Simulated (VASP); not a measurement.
Level of theory: PBE GGA, VASP's PBE PAW potentials (set 64) (plane waves; VASP 6.6.1).

Input for VASP

File KPOINTS:
```
Automatic mesh
0
Gamma
2 2 2
0 0 0
```

**POSCAR**
```
PbTiO3
1.0
  4.0331230000   0.0000000000   0.0000000000
  0.0000000000   4.0331230000   0.0000000000
  0.0000000000   0.0000000000   4.0331230000
Ti Pb O
1 1 3
Cartesian
  2.0165615000   2.0165615000   2.0165615000
  0.0000000000   0.0000000000   0.0000000000
  2.0165615000   0.0000000000   2.0165615000
  0.0000000000   2.0165615000   2.0165615000
  2.0165615000   2.0165615000   0.0000000000
```

**INCAR**
```
ALGO = Normal
EDIFF = 1E-6
ENCUT = 400
GGA = PE
ISIF = 2
ISMEAR = -1
LASPH = .True.
LCHARG = .False.
LMAXMIX = 4
LREAL = .False.
LWAVE = .False.
NELM = 100
PREC = Accurate
SIGMA = 0.01
SYSTEM = PbTiO3
```

POTCAR, in this order: Ti_sv Pb_d O (PBE.64 set). Program: vasp_std.

At this cut-off the stress carries a Pulay error, which pulls relaxed volumes low. Gaps are read on the run's mesh, which can miss a band edge. Unless said otherwise, spin-orbit coupling is left out, though it shifts the bands of the heavy elements here.

**Question.** What does the run give for the energy per atom (σ→0), pressure, band gap (on the k-mesh)?

**Answer.** 
```json
{
 "energy per atom (σ→0)": "-7.385 eV/atom",
 "band gap (on the k-mesh)": "1.32 eV",
 "pressure": "-9.56 GPa"
}
```

OSZICAR:
```
...
DAV:  11    -0.369281434336E+02   -0.12728E-02   -0.95846E-02   292   0.245E+00    0.579E-01
DAV:  12    -0.369237552408E+02    0.43882E-02   -0.47020E-02   266   0.176E+00    0.207E-01
DAV:  13    -0.369232589717E+02    0.49627E-03   -0.32086E-03   236   0.544E-01    0.435E-02
DAV:  14    -0.369232489169E+02    0.10055E-04   -0.35520E-04   318   0.133E-01    0.103E-02
DAV:  15    -0.369232476961E+02    0.12207E-05   -0.14620E-05   286   0.284E-02    0.509E-03
DAV:  16    -0.369232465810E+02    0.11152E-05   -0.25246E-06   194   0.118E-02    0.249E-03
DAV:  17    -0.369232465455E+02    0.35438E-07   -0.86551E-07   146   0.758E-03
   1 F= -.36923247E+02 E0= -.36923247E+02  d E =-.237304E-13
```

The structure is the ideal cubic perovskite (Pm-3m) of PbTiO3, typed in, with the atoms held on their symmetric sites. It is not the polar tetragonal ground state. The cell was not relaxed at this level. The k-mesh is coarse (spacing up to 0.78 per Å, 2π included), so the numbers may not be converged in it. The run is one of a series of settings (KPOINTS 2×2×2 Γ-centred mesh against the base run), some of them coarse on purpose.
